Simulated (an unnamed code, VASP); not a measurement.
# Si: VASP beside the unnamed code

```
Si
1.0
     0.00000    2.73479    2.73479
     2.73479    0.00000    2.73479
     2.73479    2.73479    0.00000
Si
2
Direct
  0.00000 0.00000 0.00000
  0.25000 0.25000 0.25000
```

Alike in both runs: task single point; functional PBE; k mesh 8 × 8 × 8; occupations gaussian, width 0.02 eV; no spin polarisation.

|  | VASP | unnamed code |
| --- | --- | --- |
| version | VASP 6.6.1 | unnamed code |
| potentials or method | VASP PAW PBE potentials, release 64 (Si), cutoff 500 eV | scalar-relativistic, plane waves, PAW |
| valence electrons in the cell | 8 | 8 |

VASP gave:

| Item | Value |
| --- | --- |
| gap on the k mesh at the Fermi level (eV) | 0.65 |
| least direct gap on the mesh (eV) | 2.56 |
| pressure (GPa) | 0.0 |

Question: Which values does the unnamed code return?

Answer: gap on the k mesh at the Fermi level (eV): 0.65; least direct gap on the mesh (eV): 2.55; pressure (GPa): 0.0.

With one functional, cell and mesh, what is left measures potentials, basis and numerics.

How long it took:

- unnamed code: 1.6 s of wall time on 2 threads of an AMD EPYC 7R43 (Zen 3), started by `dft run input.yaml --threads 2 --pin off --max-ram 5120MiB --backend cpu --events-out ev --progress --plain --runs-dir out`.

Each run was timed once on a host shared with other jobs, which can slow it. A time includes anything else that the run computed. The unnamed code was a development build.
